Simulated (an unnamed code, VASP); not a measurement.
# Si3Cl2 (armchair Si ribbon N=3 Cl edges): VASP beside the unnamed code

Wanted: the spread between two codes on one cell, functional and k mesh. Of the first pair: The structure shown is the start of the unnamed-code relaxation below; VASP solves that cell, so the two are compared at the walk's first step.

Method: plane waves, with VASP 6.6.1 beside it; PBE, in the unnamed code.

**1. The structure**

The cell holds 10 atoms: 6 Si and 4 Cl. Cell: a = 14.586 Å, b = 7.450 Å, c = 6.750 Å, α = 90.0°, β = 90.0°, γ = 90.0°. Vacuum lies along a and b. The structure's axis is c.

**2. The unnamed code: relaxation, PBE**

The unnamed code runs on its default PAW (the set named soft_2) files.

The two programs are compared at the cell with which this relaxation starts, whose forces are those of its first step.

input.yaml reads:

```yaml
crystal:
  lattice:
    - [14.586, 0.0, 0.0]
    - [0.0, 7.45, 0.0]
    - [0.0, 0.0, 6.75]
  atoms:
    - { symbol: Si, position: [0.366422193, 0.530201342, 0.0] }
    - { symbol: Si, position: [0.633604033, 0.530201342, 0.0] }
    - { symbol: Si, position: [0.366422193, 0.469798658, 0.333333333] }
    - { symbol: Si, position: [0.633604033, 0.469798658, 0.333333333] }
    - { symbol: Cl, position: [0.239956122, 0.469798658, 0.491111111] }
    - { symbol: Cl, position: [0.760070104, 0.469798658, 0.491111111] }
    - { symbol: Si, position: [0.500013113, 0.530201342, 0.5] }
    - { symbol: Si, position: [0.500013113, 0.469798658, 0.833333333] }
    - { symbol: Cl, position: [0.239956122, 0.530201342, 0.842222222] }
    - { symbol: Cl, position: [0.760070104, 0.530201342, 0.842222222] }
kpoints:
  mp_grid: { grid: [1, 1, 12] }
scf:
  occupations: { method: fermi_dirac, width: 0.05 }
hamiltonian:
  xc: pbe
relax:
  cell: { fix: [a, b, alpha, beta, gamma] }
  max_steps: 60
```

Command:

```
dft run input.yaml --threads 8 --pin off --max-ram 16384MiB --backend cpu --events-out ev --progress --plain --runs-dir out
```

Numbers of over 12 decimals in the logs are rounded to 6 here.

The program printed:

```text
Engine: dft, x86_64-unknown-linux-gnu
Pseudopotentials: kind: paw
Pseudopotential: Si, paw, valence charge 4, recommended cutoff 420 eV (normal), Si.paw
Pseudopotential: Cl, paw, valence charge 7, recommended cutoff 420 eV (normal), Cl.paw
Functional definition: PBE
  parameter kappa = 0.804
  parameter beta = 0.066725
  exchange = pbe_x(kappa = kappa, mu = beta*pi^2/3)
  correlation = pbe_c(beta = beta)
Crystal: 10 atoms, lattice volume = 733.493 Å³
Basis set: ecut = 420 eV, 14383 PW (Γ), exchange–correlation on 200×100×96 points (8 copies of the dense FFT grid, shifted against one another)
Bands: 36, of which v1, the nominal top of the filled ones, is band 26 counted from 1 (25 counted from 0)
Symmetry: 4 space group operations
Space group: P2/m (ITA 10), of the structure as read, at distance tolerance 9.0e-5 Å
k-points: 7 of 12
Non-local potential: Si, projectors of the file, l = 0: 2, l = 1: 2, l = 2: 2
Non-local potential: Cl, projectors of the file, l = 0: 2, l = 1: 2, l = 2: 2
PAW form: soft (Blöchl's): semilocal exchange-correlation on the pseudo side does not see the compensation charge
PAW one-centre angular grid: Si, 110 points (default); XC on 64 Gauss nodes
PAW one-centre angular grid: Cl, 110 points (default); XC on 64 Gauss nodes
Initial density: superposition of atomic densities (neutral atoms: chi_scale 0, normalization atom), corrected by the library's trained network
Initial wavefunctions: pseudopotential atomic-orbital guess
Functional: x = pbe(κ = 0.804, μ = 0.219515), c = pbe(β = 0.066725)
SCF iter   1: F=—  HF=-8130.791214 eV  |F-HF|=—  |Δ(HF+E_count)|=         —  Δρ=2.64e-3  dr2=7.90e-2  ethr=1.77e-3  ⟨swp⟩=9.6  Hψ=1572  notcnv=0  defer=3
preconditioner: auto → Resta (q_TF=auto, 1.755 Å⁻¹)  ε∞=2.7  [insulator: Δε(μ)=0.735 eV  Ē_g=7.054 eV  σ=0.050 eV  W_gap=1.00  n_scr=62 (ndim 8)  ℏωp=9.1 eV  f_vac=0.562  D(μ)=0.01/eV (n_scr^D=0)  ε∞_Penn≈2.7  vacuum switching on, ρ_ref=3.6e-3 e/Å³]
SCF iter   2: F=—  HF=-8130.791153 eV  |F-HF|=—  |Δ(HF+E_count)|=   6.10e-5  Δρ=1.22e-3  dr2=1.24e-2  ethr=1.52e-4  ⟨swp⟩=3.7  Hψ=515  notcnv=0  defer=13
SCF iter   3: F=—  HF=-8130.793753 eV  |F-HF|=—  |Δ(HF+E_count)|=   2.60e-3  Δρ=5.31e-4  dr2=2.77e-3  ethr=2.39e-5  ⟨swp⟩=2.9  Hψ=463  notcnv=0  defer=13
SCF iter   4: F=—  HF=-8130.794560 eV  |F-HF|=—  |Δ(HF+E_count)|=   8.07e-4  Δρ=1.11e-4  dr2=1.06e-4  ethr=5.32e-6  ⟨swp⟩=2.7  Hψ=433  notcnv=0  defer=13
SCF iter   5: F=—  HF=-8130.794693 eV  |F-HF|=—  |Δ(HF+E_count)|=   1.33e-4  Δρ=2.88e-5  dr2=1.21e-5  ethr=2.04e-7  ⟨swp⟩=2.1  Hψ=368  notcnv=0  defer=13
SCF iter   6: F=—  HF=-8130.794358 eV  |F-HF|=—  |Δ(HF+E_count)|=   3.35e-4  Δρ=1.17e-5  dr2=2.30e-6  ethr=2.34e-8  ⟨swp⟩=2.0  Hψ=393  notcnv=0  defer=13
SCF iter   7: F=—  HF=-8130.794359 eV  |F-HF|=—  |Δ(HF+E_count)|=   7.75e-7  Δρ=3.09e-6  dr2=1.33e-7  ethr=4.43e-9  ⟨swp⟩=2.0  Hψ=363  notcnv=0  defer=13
SCF iter   8: F=-8130.794359 eV  HF=-8130.794359 eV  |F-HF|=8.80e-9  |Δ(HF+E_count)|=   1.06e-7  Δρ=8.71e-7  dr2=5.69e-9  ethr=1.92e-10  ⟨swp⟩=4.0  Hψ=806  notcnv=0
SCF 1 converged in 8 iterations: F = -8130.794359 eV  dr2 = 5.69e-9
  greatest PAW one-centre occupation: 0.916 electrons in one spin orbital (limit 2), on the Cl atom at site 9 (counted from 0), in its partial waves of l = 0
relax step   1: F+E_penalty+E_count = -8130.79435901 eV  Δ(F+E_penalty+E_count) = +0.000e0 eV  max|allowed force component| = 4.152e0 eV/Å  Δτ_max = 0.0000 Å  P = +0.341 GPa  Ω = 733.493 Å³  fix = [a, b, alpha, beta, gamma]  reactions: a -2.548, b +0.441 GPa; alpha -0.867 GPa/rad  (8 SCF iters, dr2 threshold 1.00e-7 eV, accepted)
[...]
relax step   6: F+E_penalty+E_count = -8133.63198423 eV  Δ(F+E_penalty+E_count) = -8.700e-3 eV  max|allowed force component| = 2.921e-2 eV/Å  Δτ_max = 0.0316 Å  P = +0.076 GPa  Ω = 760.612 Å³  energy of the carried Pulay correction = -6.349e-4 eV  fix = [a, b, alpha, beta, gamma]  reactions: a -0.020, b +0.232 GPa; alpha +0.001 GPa/rad  (10 SCF iters, accepted)
[...]
relax step   7: F+E_penalty+E_count = -8133.63227111 eV  Δ(F+E_penalty+E_count) = -2.869e-4 eV  max|allowed force component| = 4.684e-3 eV/Å  Δτ_max = 0.0103 Å  P = +0.079 GPa  Ω = 761.167 Å³  energy of the carried Pulay correction = -6.476e-4 eV  fix = [a, b, alpha, beta, gamma]  reactions: a -0.003, b +0.234 GPa; alpha -0.002 GPa/rad  (6 SCF iters, dr2 threshold 5.33e-8 eV, accepted)
[...]
relax step   8: F+E_penalty+E_count = -8133.63342516 eV  Δ(F+E_penalty+E_count) = -1.154e-3 eV  max|allowed force component| = 4.993e-3 eV/Å  Δτ_max = 0.0000 Å  P = +0.082 GPa  Ω = 761.167 Å³  fix = [a, b, alpha, beta, gamma]  reactions: a -0.002, b +0.235 GPa; alpha -0.002 GPa/rad  stress off target by 1.36e-2 GPa on what of the cell is left free  SCF on the basis re-selected at this cell (its energy is not comparable with the rows above)  (6 SCF iters)
basis re-selected at this cell: Δ(F+E_penalty+E_count) = -1.154e-3 eV, ΔP = +0.003 GPa vs the last step (what re-selecting the basis moved, of the pressure what is left beyond the Pulay correction that the steps carried, after the strain that the cell walked since its last selection, with what the two solves' SCF thresholds leave and, on support functions, any second-order correction that the steps lacked; it is no m [...]
SCF converged after 6 iterations
Free energy (F): -8133.633425 eV
Harris-Foulkes:  -8133.633425 eV  (|F-HF|=1.26e-10)
Internal energy: -8133.632987 eV  (E = F + TS)
E sigma→0 (E₀):  -8133.633206 eV
Entropy (-TS):   -0.000438 eV (-0.044 meV/atom)
Fermi energy:    -2.079398 eV
--- Per-component energies (eV) ---
  E_band       = -434.540933
  E_kinetic    = 876.254998
  E_local      = -4222.225166  (includes V_loc(G=0)·N_el)
  E_nonlocal   = 269.858900
  E_hartree    = 1700.004874
  E_xc         = -752.187807
  E_vxc        = -757.931126  (∫ρ·V_xc dr)
  E_paw        = -5711.997825  (= ΣΔE_a)
  E_vpaw       = -0.508739  (= ΣTr[D̂ρ^β])
  E_aug_tail   = 0.000401  (compensation charges beyond the density's cutoff)
  E_ewald      = -293.341361
  E_smearing   = -0.000438  (= −TS)
  E_closure    = 0.000000  (closes the sum)
  Σ components = -8133.633425   (vs F -8133.633425, Δ=0.00e0)
--- Forces (eV/Å), atoms counted from 1 ---
  atom   1  Si     0.00107375     0.00004838    -0.00047103
  atom   2  Si    -0.00107375     0.00004838    -0.00047103
  atom   3  Si     0.00107375    -0.00004838     0.00047103
  atom   4  Si    -0.00107375    -0.00004838     0.00047103
  atom   5  Cl     0.00129776     0.00118344    -0.00143899
  atom   6  Cl    -0.00129776     0.00118344    -0.00143899
  atom   7  Si     0.00000000    -0.00364422     0.00499305
  atom   8  Si     0.00000000     0.00364422    -0.00499305
  atom   9  Cl     0.00129776    -0.00118344     0.00143899
  atom  10  Cl    -0.00129776    -0.00118344     0.00143899
  max |Σ_I F_I| component: 2.17e-19 eV/Å
--- Stress (GPa, compression-positive) ---
       -0.002036       0.000000      -0.000000
        0.000000       0.234604       0.001784
       -0.000000       0.001784       0.013559
  P = ⅓ Tr σ = 0.0820 GPa (0.820 kbar)
--- Relaxed structure (7 steps of the walk, 6 accepted, 1 SCFs on fresh bases) ---
  F+E_penalty+E_count = -8133.63342516 eV   max|allowed force component| = 4.993e-3 eV/Å   (the final SCF, on the basis selected at the relaxed cell)
  cell:  # Å, volume = 761.1671 Å³
    - [14.586, 0.0, 0.0]
    - [0.0, 7.45, 0]
    - [0.0, 0, 7.004668]
  atoms:
    - { symbol: Si, position: [0.380263, 0.555964, 0.014691] }
    - { symbol: Si, position: [0.619764, 0.555964, 0.014691] }
    - { symbol: Si, position: [0.380263, 0.444036, 0.318642] }
    - { symbol: Si, position: [0.619764, 0.444036, 0.318642] }
    - { symbol: Cl, position: [0.248877, 0.449415, 0.428838] }
    - { symbol: Cl, position: [0.751149, 0.449415, 0.428838] }
    - { symbol: Si, position: [0.500013113, 0.542235, 0.505000] }
    - { symbol: Si, position: [0.500013113, 0.457765, 0.828334] }
    - { symbol: Cl, position: [0.248877, 0.550585, 0.904495] }
    - { symbol: Cl, position: [0.751149, 0.550585, 0.904495] }
```

It took 9.9 s on 8 threads of Intel Xeon 6975P-C (Granite Rapids), shared host; peak memory 1.5 GiB.

**3. VASP: single point, PBE, start cell, pair 1**

The same cell, functional, mesh and smearing now go to VASP, with its own data sets.

Lines of VASP's logs that name or quote its potential files are left out.

INCAR reads:

```
SYSTEM = Si3Cl2
PREC = Accurate
ENCUT = 400
EDIFF = 1E-06
NELM = 120
ISMEAR = -1
SIGMA = 0.05
LREAL = .FALSE.
ALGO = Normal
GGA = PE
NBANDS = 36
LORBIT = 11
LWAVE = .FALSE.
LCHARG = .FALSE.
ISIF = 2
LASPH = .TRUE.
GGA_COMPAT = .FALSE.
EFERMI = MIDGAP
KPAR = 2
```

POSCAR reads:

```
Si3Cl2
1.0
   14.5860000000      0.0000000000      0.0000000000
    0.0000000000      7.4500000000      0.0000000000
    0.0000000000      0.0000000000      6.7500000000
Si Cl
6 4
Direct
    0.3664090910      0.5302013423      1.0000000000
    0.6335909090      0.5302013423      1.0000000000
    0.3664090910      0.4697986577      0.3333333333
    0.6335909090      0.4697986577      0.3333333333
    0.5000000000      0.5302013423      0.5000000000
    0.5000000000      0.4697986577      0.8333333333
    0.2399429933      0.4697986577      0.4911111111
    0.7600570067      0.4697986577      0.4911111111
    0.2399429933      0.5302013423      0.8422222222
    0.7600570067      0.5302013423      0.8422222222
```

KPOINTS reads:

```
Automatic mesh
0
Gamma
1 1 12
0 0 0
```

The projector-augmented-wave data sets are Si and Cl (PBE family, release 64).

Command:

```
mpirun -np 2 vasp_std
```

The program printed:

```text
[banner, memory and clock lines left out]
running    2 mpi-ranks, on    1 nodes
 distrk:  each k-point on    1 cores,    2 groups
 distr:  one band on    1 cores,    1 groups

 POSCAR found type information on POSCAR SiCl
 POSCAR found :  2 types and      10 ions
 LDA part: xc-table for (Slater+PW92), standard interpolation
 POSCAR, INCAR and KPOINTS ok, starting setup
 FFT: planning ... GRIDC
 FFT: planning ... GRID_SOFT
 FFT: planning ... GRID
 WAVECAR not read
 entering main loop
       N       E                     dE             d eps       ncg     rms          rms(c)
DAV:   1     0.339466851886E+03    0.33947E+03   -0.14610E+04   504   0.842E+02
DAV:   2     0.257810007493E+02   -0.31369E+03   -0.30370E+03   744   0.179E+02
DAV:   3    -0.361183337786E+02   -0.61899E+02   -0.60891E+02   624   0.818E+01
DAV:   4    -0.388246158083E+02   -0.27063E+01   -0.26831E+01   624   0.208E+01
DAV:   5    -0.389049070634E+02   -0.80291E-01   -0.80230E-01   660   0.350E+00    0.181E+01
DAV:   6    -0.380945585475E+02    0.81035E+00   -0.93602E-01   572   0.352E+00    0.104E+01
DAV:   7    -0.378359543194E+02    0.25860E+00   -0.10710E+00   616   0.378E+00    0.147E+00
DAV:   8    -0.378375323054E+02   -0.15780E-02   -0.12917E-01   612   0.150E+00    0.987E-01
DAV:   9    -0.378379906285E+02   -0.45832E-03   -0.61419E-03   696   0.339E-01    0.537E-01
DAV:  10    -0.378381509811E+02   -0.16035E-03   -0.40415E-03   552   0.277E-01    0.223E-01
DAV:  11    -0.378383083970E+02   -0.15742E-03   -0.12421E-03   608   0.149E-01    0.162E-01
DAV:  12    -0.378384142560E+02   -0.10586E-03   -0.14853E-04   584   0.554E-02    0.363E-02
DAV:  13    -0.378387978847E+02   -0.38363E-03   -0.22342E-04   560   0.529E-02    0.249E-02
DAV:  14    -0.378389447505E+02   -0.14687E-03   -0.17572E-05   624   0.161E-02    0.110E-02
DAV:  15    -0.378391374789E+02   -0.19273E-03   -0.20839E-05   568   0.155E-02    0.600E-03
DAV:  16    -0.378391915821E+02   -0.54103E-04   -0.38179E-06   568   0.637E-03    0.334E-03
DAV:  17    -0.378392124394E+02   -0.20857E-04   -0.81794E-07   440   0.313E-03    0.378E-03
DAV:  18    -0.378392251477E+02   -0.12708E-04   -0.71854E-07   464   0.246E-03    0.110E-03
DAV:  19    -0.378392278288E+02   -0.26811E-05   -0.15907E-07   440   0.125E-03    0.821E-04
DAV:  20    -0.378392292606E+02   -0.14318E-05   -0.18039E-07   432   0.125E-03    0.485E-04
DAV:  21    -0.378392293189E+02   -0.58265E-07   -0.28584E-08   352   0.544E-04
   1 F= -.37839229E+02 E0= -.37839151E+02  d E =-.156987E-03
```

Hardware: 2 MPI ranks of AMD EPYC 7R43 (Zen 3), shared host.

OUTCAR, selected parts (step 3):

```text
ion  position               nearest neighbor table
   1  0.366  0.530  0.000-   9 2.13   6 2.29   3 2.29
   2  0.634  0.530  0.000-  10 2.13   6 2.29   4 2.29
   3  0.366  0.470  0.333-   7 2.13   5 2.29   1 2.29
   4  0.634  0.470  0.333-   8 2.13   5 2.29   2 2.29
   5  0.500  0.530  0.500-   3 2.29   4 2.29   6 2.29
   6  0.500  0.470  0.833-   1 2.29   2 2.29   5 2.29
   7  0.240  0.470  0.491-   3 2.13   9 2.41
   8  0.760  0.470  0.491-   4 2.13  10 2.41
   9  0.240  0.530  0.842-   1 2.13   7 2.41
  10  0.760  0.530  0.842-   2 2.13   8 2.41

  LATTYP: Found a simple orthorhombic cell.
 ALAT       =     6.7500000000
 B/A-ratio  =     1.1037037037
 C/A-ratio  =     2.1608888889

 Subroutine GETGRP returns: Found  4 space group operations
 (whereof  2 operations were pure point group operations)

The static configuration has the point symmetry C_1h.
 The point group associated with its full space group is C_2h.

 Found      7 irreducible k-points:

   k-points           NKPTS =      7   k-points in BZ     NKDIM =      7   number of bands    NBANDS=     36

   dimension x,y,z NGX =    96 NGY =   50 NGZ =   48
   dimension x,y,z NGXF=   192 NGYF=  100 NGZF=   96

   ENCUT  =  400.0 eV  29.40 Ry    5.42 a.u.  23.79 12.15 11.01*2*pi/ulx,y,z

   NELECT =      52.0000    total number of electrons

 k-points in reciprocal lattice and weights: Automatic mesh
   0.00000000  0.00000000  0.00000000       0.083
   0.00000000  0.00000000  0.08333333       0.167
   0.00000000  0.00000000  0.16666667       0.167
   0.00000000  0.00000000  0.25000000       0.167
   0.00000000  0.00000000  0.33333333       0.167
   0.00000000  0.00000000  0.41666667       0.167
   0.00000000  0.00000000  0.50000000       0.083

 average (electrostatic) potential at core
       1 -92.1916       2 -92.1916       3 -92.1916       4 -92.1916       5 -91.6306
       6 -91.6306       7 -98.5254       8 -98.5254       9 -98.5254      10 -98.5254

 E-fermi :  -1.8577

 k-point     1 :       0.0000    0.0000    0.0000
  band No.  band energies     occupation
    ...
     22      -4.3214      2.00000
     23      -3.8548      2.00000
     24      -3.7446      2.00000
     25      -2.5694      2.00000
     26      -2.2062      1.99812
     27      -1.5052      0.00173
     28      -0.8716      0.00000
     29      -0.5858      0.00000
     30      -0.3840      0.00000
     31      -0.0690      0.00000
    ...

 k-point     2 :       0.0000    0.0000    0.0833
  band No.  band energies     occupation
    ...
     22      -4.2778      2.00000
     23      -3.8388      2.00000
     24      -3.6865      2.00000
     25      -2.5638      2.00000
     26      -2.3340      1.99985
     27      -1.3788      0.00014
     28      -1.0120      0.00000
     29      -0.4312      0.00000
     30      -0.4134      0.00000
     31      -0.0150      0.00000
    ...

 k-point     3 :       0.0000    0.0000    0.1667
  band No.  band energies     occupation
    ...
     22      -4.2026      2.00000
     23      -3.7761      2.00000
     24      -3.5970      2.00000
     25      -2.5840      2.00000
     26      -2.5467      2.00000
     27      -1.2845      0.00002
     28      -1.0147      0.00000
     29      -0.4953      0.00000
     30      -0.2248      0.00000
     31       0.1271      0.00000
    ...

  Total      -12.0026308      1.9484305     14.1499817      0.0000000      3.9715475      0.0000000
  in kB      -26.2174697      4.2559767     30.9079503      0.0000000      8.6750919      0.0000000
  external PRESSURE =       2.9821524 kB  Pullay stress =       0.0000000 kB

  energy-cutoff  :      400.00
  volume of cell :      733.49
      direct lattice vectors                 reciprocal lattice vectors
    14.586000000  0.000000000  0.000000000     0.068558892  0.000000000  0.000000000
     0.000000000  7.450000000  0.000000000     0.000000000  0.134228188  0.000000000
     0.000000000  0.000000000  6.750000000     0.000000000  0.000000000  0.148148148

 POSITION                                       TOTAL-FORCE (eV/Angst)
 -----------------------------------------------------------------------------------
      5.34444      3.95000      0.00000        -0.526521      0.395093      0.305304
      9.24156      3.95000      0.00000         0.526521      0.395093      0.305304
      5.34444      3.50000      2.25000        -0.526521     -0.395093     -0.305304
      9.24156      3.50000      2.25000         0.526521     -0.395093     -0.305304
      7.29300      3.95000      3.37500         0.000000      0.282591     -0.150109
      7.29300      3.50000      5.62500         0.000000     -0.282591      0.150109
      3.49981      3.50000      3.31500         1.057611     -0.581168     -4.169433
     11.08619      3.50000      3.31500        -1.057611     -0.581168     -4.169433
      3.49981      3.95000      5.68500         1.057611      0.581168      4.169433
     11.08619      3.95000      5.68500        -1.057611      0.581168      4.169433
 -----------------------------------------------------------------------------------
    total drift:                                0.000000      0.000000      0.000000

  FREE ENERGIE OF THE ION-ELECTRON SYSTEM (eV)
  ---------------------------------------------------
  free  energy   TOTEN  =       -37.8392293189 eV

  energy  without entropy=      -37.8390723320  energy(sigma->0) =      -37.83915083

 total charge
# of ion       s       p       d       tot
------------------------------------------
    1        0.763   0.830   0.000   1.592
    2        0.763   0.830   0.000   1.592
    3        0.763   0.830   0.000   1.592
    4        0.763   0.830   0.000   1.592
    5        0.767   0.897   0.000   1.664
    6        0.767   0.897   0.000   1.664
    7        1.621   3.492   0.000   5.113
    8        1.621   3.492   0.000   5.113
    9        1.621   3.492   0.000   5.113
   10        1.621   3.492   0.000   5.113
--------------------------------------------------
tot         11.067  19.082   0.000  30.149

[... 3 further parts left out ...]
```

[end of part 1 of 2]

[Lines on the potential files, build, host, timing and source positions are cut from VASP's logs without a mark.]

[Logs are printed without paths, hosts, clocks, repeated set-up lines and the standing remarks that a program may print on its own settings, such as how far it seeks lower states.]

[Hosts, paths, dates, database ids (printed as entryN), source tags and the programs' standing remarks are cut or masked in the printed files.]

[VASP runs that did not converge can be left out without a line of their own.]
